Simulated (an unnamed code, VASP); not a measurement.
# Cross-check of GeSe2 between VASP and the unnamed code, part 2 of 2

One calculation is typed for both programs; each brings its own data sets. How far apart do they land? The cell is taken from a series of runs on this material, whose earlier steps may have relaxed, scaled, displaced or heated it; both programs get it as it stands.

VASP 6.6.1 and the unnamed code.

So far: Set-up; VASP: zone-centre phonons, PBE.

### 3. The unnamed code: zone-centre phonons, PBE

Level of this step: the unnamed code beside VASP: Kohn-Sham DFT, plane waves, PBE (unnamed code).

The unnamed code runs on its PAW soft_1 files.

The same cell, functional, mesh and smearing now go to the unnamed code, which takes its cutoff from its data sets.

Contents of input.yaml:

```yaml
crystal:
  lattice:
    - [3.4634502412, 0.0, 0.0]
    - [-1.7317251206, 2.9994358937, 0.0]
    - [0.0, 0.0, 30.46]
  atoms:
    - { symbol: Ge, position: [0.3333333333, 0.6666666667, 0.3282994091] }
    - { symbol: Se, position: [0.6666666667, 0.3333333333, 0.3841964256] }
    - { symbol: Se, position: [0.6666666667, 0.3333333333, 0.2724023926] }
  periodic: [true, true, false]
kpoints:
  mp_grid: { grid: [15, 15, 1] }
hamiltonian:
  xc: pbe
  pseudopotentials: { kind: paw, paw: { folder: soft_1 } }
scf:
  occupations: { method: methfessel_paxton, width: 0.2 }
output:
  eigenvalues: true
phonons:
  method: dfpt
```

On the command line:

```bash
> dft run input.yaml --threads 4 --pin off --max-ram 16384MiB --backend cpu --events-out ev --progress --plain --runs-dir out
```

Numbers of over 12 decimals in the logs are rounded to 6 here.

The log of the run:

```text
Warning: crystal.symmetry: narrowed to the stabiliser of the run's FFT grids — unitary ops 12 → 6. A phonons.method: dfpt run fills in the rows of the dynamical matrix that it does not solve by its symmetry operations, which is exact only for operations that map its FFT grids onto themselves: filled in by any other, the frequencies could depend on the order in which like atoms are typed, or, by more than the grids' own error, on where the crystal sits among the grids' points. Excluded: 6 operations. The run can therefore solve more perturbations, solve them on more k-points, or both, and cost more. [rest of the remark cut]
Engine: dft, aarch64-unknown-linux-gnu
Pseudopotentials: kind: paw
Pseudopotential: Ge, paw, valence charge 14, recommended cutoff 420 eV (normal), soft_1/Ge.paw
Pseudopotential: Se, paw, valence charge 16, recommended cutoff 420 eV (normal), soft_1/Se.paw
Functional definition: PBE
  parameter kappa = 0.804
  parameter beta = 0.066725
  exchange = pbe_x(kappa = kappa, mu = beta*pi^2/3)
  correlation = pbe_c(beta = beta)
Crystal: 3 atoms, lattice volume = 316.431 Å³
Basis set: ecut = 420 eV, 6155 PW (Γ), exchange–correlation on 48×48×432 points (8 copies of the dense FFT grid, shifted against one another)
Bands: 28, of which v1, the nominal top of the filled ones, is band 23 counted from 1 (22 counted from 0)
Symmetry: 12 space group operations
k-points: 64 of 225 (irreducible under 2 space group operations, time reversal used)
Non-local potential: Ge, projectors of the file, l = 0: 2, l = 1: 2, l = 2: 3, l = 3: 1
Non-local potential: Se, projectors of the file, l = 0: 2, l = 1: 2, l = 2: 3, l = 3: 1
PAW form: soft (Blöchl's): semilocal exchange-correlation on the pseudo side does not see the compensation charge
PAW one-centre angular grid: Ge, 590 points (default); XC on 64 Gauss nodes
PAW one-centre angular grid: Se, 590 points (default); XC on 64 Gauss nodes
Initial density: superposition of atomic densities (neutral atoms: chi_scale 0, normalization atom)
Initial wavefunctions: pseudopotential atomic-orbital guess
Functional: x = pbe(κ = 0.804, μ = 0.219515), c = pbe(β = 0.066725)
iter 1 solved again at ethr=1.10e-3 eV; its pass at ethr=3.10e-3 eV (dr2=5.08e-1 eV) is discarded
SCF iter   1: F=—  HF=-15232.773295 eV  |F-HF|=—  |Δ(HF+E_count)|=         —  Δρ=1.27e-2  dr2=5.11e-1  ethr=1.10e-3  ⟨swp⟩=1.8  Hψ=12848  notcnv=0
preconditioner: auto → LDOS  [insulator: Δε(μ)=0.146 eV  Ē_g=9.870 eV  σ=0.200 eV  W_gap=0.53  n_scr=18 (ndim 8)  ℏωp=8.3 eV  f_vac=0.761  D(μ)=1.23/eV (n_scr^D=8)  ε∞_Penn≈1.7  β→1.0]
SCF iter   2: F=—  HF=-15232.676495 eV  |F-HF|=—  |Δ(HF+E_count)|=   9.68e-2  S|Δr|=    0.00e0  Δρ=4.16e-3  dr2=7.94e-2  ethr=1.10e-3  ⟨swp⟩=3.9  Hψ=3721  notcnv=0  defer=2
SCF iter   3: F=—  HF=-15232.658694 eV  |F-HF|=—  |Δ(HF+E_count)|=   1.78e-2  S|Δr|=    0.00e0  Δρ=1.56e-3  dr2=1.24e-2  ethr=1.73e-4  ⟨swp⟩=3.1  Hψ=4261  notcnv=0  defer=19
SCF iter   4: F=—  HF=-15232.652230 eV  |F-HF|=—  |Δ(HF+E_count)|=   6.46e-3  S|Δr|=    0.00e0  Δρ=5.50e-4  dr2=1.34e-3  ethr=2.69e-5  ⟨swp⟩=2.6  Hψ=2835  notcnv=0  defer=19
SCF iter   5: F=—  HF=-15232.651844 eV  |F-HF|=—  |Δ(HF+E_count)|=   3.86e-4  S|Δr|=    0.00e0  Δρ=1.10e-4  dr2=6.32e-5  ethr=2.91e-6  ⟨swp⟩=3.5  Hψ=3856  notcnv=0  defer=19
SCF iter   6: F=—  HF=-15232.651824 eV  |F-HF|=—  |Δ(HF+E_count)|=   2.08e-5  S|Δr|=    0.00e0  Δρ=3.14e-5  dr2=4.10e-6  ethr=1.37e-7  ⟨swp⟩=3.0  Hψ=3107  notcnv=0  defer=19
SCF iter   7: F=—  HF=-15232.651862 eV  |F-HF|=—  |Δ(HF+E_count)|=   3.82e-5  S|Δr|=    0.00e0  Δρ=6.37e-6  dr2=1.34e-7  ethr=8.92e-9  ⟨swp⟩=2.9  Hψ=3062  notcnv=0  defer=19
SCF iter   8: F=—  HF=-15232.651862 eV  |F-HF|=—  |Δ(HF+E_count)|=   3.25e-7  S|Δr|=    0.00e0  Δρ=1.50e-6  dr2=1.30e-8  ethr=2.91e-10  ⟨swp⟩=3.3  Hψ=3573  notcnv=0  defer=19
SCF iter   9: F=—  HF=-15232.651862 eV  |F-HF|=—  |Δ(HF+E_count)|=   2.51e-8  S|Δr|=    0.00e0  Δρ=2.08e-7  dr2=1.64e-10  ethr=2.83e-11  ⟨swp⟩=3.0  Hψ=3323  notcnv=0  defer=19
SCF iter  10: F=—  HF=-15232.651862 eV  |F-HF|=—  |Δ(HF+E_count)|=   3.81e-9  S|Δr|=    0.00e0  Δρ=4.68e-8  dr2=2.16e-11  ethr=1.00e-12  ⟨swp⟩=3.4  Hψ=3745  notcnv=0  defer=19
SCF iter  11: F=-15232.651862 eV  HF=-15232.651862 eV  |F-HF|=1.07e-10  |Δ(HF+E_count)|=  1.53e-10  S|Δr|=    0.00e0  Δρ=1.49e-8  dr2=5.72e-13  ethr=1.00e-12  ⟨swp⟩=13.8  Hψ=11488  notcnv=0
SCF 1 converged in 11 iterations: F = -15232.651862 eV  dr2 = 5.72e-13
  greatest PAW one-centre occupation: 1.000 electrons in one spin orbital (limit 2), on the Se atom at site 2 (counted from 0), in its partial waves of l = 2
DFPT response loops at Γ: preconditioner auto → none (partly filled bands, converged f_vac=0.764); β = 0.50; Broyden in place of MSR1
SCF converged after 11 iterations
Stability not checked: this state was not tested for a lower state beside it, because cold or Methfessel-Paxton smearing, or corrected tetrahedra, fill the levels in a way that the test cannot read (fill_not_monotonic; see scf.lower_state_search)
Free energy (F): -15232.651862 eV
Harris-Foulkes:  -15232.651862 eV  (|F-HF|=1.07e-10)
Internal energy: -15232.653822 eV  (E = F + TS)
E sigma→0 (E₀):  -15232.652352 eV
Entropy (-TS):   0.001960 eV (0.653 meV/atom)
Fermi energy:    -5.476473 eV
Step filling:    the computed levels leave a gap of 0.0000 eV = 0.0 smearing widths at the electron count; against every level under it full and every level over it empty, smearing changes F+E_penalty+E_count by +1.732 meV and its σ→0 estimate by +1.242 meV
--- Per-component energies (eV) ---
  E_band       = -1540.709235
  E_kinetic    = 312.631574
  E_local      = -115809.069124  (includes V_loc(G=0)·N_el)
  E_nonlocal   = -490.513589
  E_hartree    = 57679.363838
  E_xc         = -240.759891
  E_vxc        = -244.371164  (∫ρ·V_xc dr)
  E_paw        = -6273.628223  (= ΣΔE_a)
  E_vpaw       = -668.113767  (= ΣTr[D̂ρ^β])
  E_aug_tail   = -0.000751  (compensation charges beyond the density's cutoff)
  E_ewald      = 49589.322343
  E_smearing   = 0.001960  (= −TS)
  E_closure    = -0.000000  (closes the sum)
  Σ components = -15232.651862   (vs F -15232.651862, Δ=0.00e0)
--- Band table (eV; the first three rows and the last of 64) ---
  k-point 0: bands = [... 19 lower, -5.7116, -5.7116, -4.7542, -4.7542, -4.6176, -1.2605 (-1.2605°), -1.2605 (-1.2605°), -1.1540, ... 1 higher]
  k-point 1: bands = [... 19 lower, -6.3883, -5.8380, -5.1623, -4.8198, -4.2010, -1.4930 (-1.4930°), -1.1417 (-1.1417°), -0.8973, ... 1 higher]
  k-point 2: bands = [... 19 lower, -7.4866, -6.1553, -6.0404, -4.9964, -3.9016, -1.8902, -0.8775 (-0.8775°), -0.4644, ... 1 higher]
  k-point 63: bands = [... 19 lower, -9.6270, -9.1972, -7.2444, -6.2881, -4.9758, -2.5734, -0.5669, -0.1997, ... 1 higher]
  ° read free of the cell's end (the report's vacuum.weakly_bound_levels)
--- Phonons (Γ-DFPT): 6 representative perturbations + reference, on 64 of 225 k-points (Σ response iterations 22) ---
  ASR residual: 1.257e-4 → 0.000e0 eV/Å²; symmetrization residual: 3.229e-5 eV/Å²
  The last average, over the group as it would stand without the narrowing to the FFT grids, took up to 4.163e-5 eV/Å² of the zone centre's force constants
  ASR residual per site (eV/Å²): 3.37e-5 1.26e-4 7.43e-5
  Γ frequencies (cm⁻¹): -71.16 -71.16 0.00 0.00 0.00 138.59 138.59 164.38 170.83
  non-analytic LO–TO correction: not included (Born effective charges unavailable; polar crystals: no LO–TO splitting at Γ)
```

It took 1.7 min on 4 threads of Arm Neoverse V1, shared host; peak memory 2 GiB.

### 4. Side by side

Known differences besides the potentials themselves: the unnamed code cuts the interaction across the vacuum, VASP repeats the sheet without a dipole correction; the data sets hold 46 valence electrons in the unnamed code (on its PAW soft_1 files) and 26 in VASP; the cutoff is 420 eV in the unnamed code and 500 eV in VASP. Total energies have different zeros and are not compared.

Compared:

```tsv
quantity	unnamed code	VASP	difference
optical mode 1 to 2 (imaginary, printed as negative) (cm⁻¹)	-71.2	-71.1	0.0
optical mode 3 to 4 (cm⁻¹)	138.6	139.6	-0.72 %
optical mode 5 (cm⁻¹)	164.4	165.2	-0.52 %
optical mode 6 (cm⁻¹)	170.8	171.4	-0.35 %
```

Modes are paired by rising frequency, not by their patterns, so a pair may set unlike modes beside each other; they are those without the splitting of longitudinal modes. Where the cell holds vacuum, a pressure given here is an average over it and none of the material.

### 5. Outcome

- r.m.s. difference of the optical zone-centre modes, each program's sorted by frequency (zone-centre phonons, PBE): 0.72 cm⁻¹
- difference in optical mode 3 to 4 (zone-centre phonons, PBE): -0.7 %

The r.m.s. difference of the optical zone-centre modes, each program's sorted by frequency is 0.72 cm⁻¹ (zone-centre phonons, PBE). The data sets hold unlike numbers of valence electrons (46 in the unnamed code and 26 in VASP), so part of the differences may come from the potentials. Among the rows given in per cent, the largest difference of the zone-centre phonons, PBE pair is in optical mode 3 to 4, -0.7 %. Such differences can come from data sets, numerical settings and the points named under the comparisons, not from the functional's error against experiment.

[Lines on the potential files, build, host, timing and source positions are cut from VASP's logs without a mark.]

[Logs are printed without paths, hosts, clocks, repeated set-up lines and the standing remarks that a program may print on its own settings, such as how far it seeks lower states.]

[Hosts, paths, dates, database ids (printed as entryN), source tags and the programs' standing remarks are cut or masked in the printed files.]

[VASP runs that did not converge can be left out without a line of their own.]
